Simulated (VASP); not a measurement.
Here is the system:

```xyz
1
Lattice="-1.6639 1.6597 1.6639 1.6556 -1.6597 1.6556 1.6639 1.6597 -1.6639" Properties=species:S:1:pos:R:3 pbc="T T T"
Ta     0.0000     0.0000     0.0000
```

Computed with PBE GGA, VASP's PBE PAW potentials (set 64) (plane waves; VASP). Numerical set-up: 480 eV cut-off, 14×14×14 Γ-centred mesh, first-order Methfessel-Paxton smearing of 0.10 eV, potentials Ta_pv.

Unless said otherwise, spin-orbit coupling is left out, though it shifts the bands of the heavy elements here.

Predict the energy per atom (σ→0), band gap (on the k-mesh) with the smallest direct gap where there is one.

- band gap (on the k-mesh) = none (metal, semimetal or under 0.01 eV)
- energy per atom (σ→0) = -11.819 eV/atom

The absolute energy has meaning only against runs of the same code, potentials and settings.

The compound is Ta in the bcc structure. This cell was strained or had an atom moved on purpose.
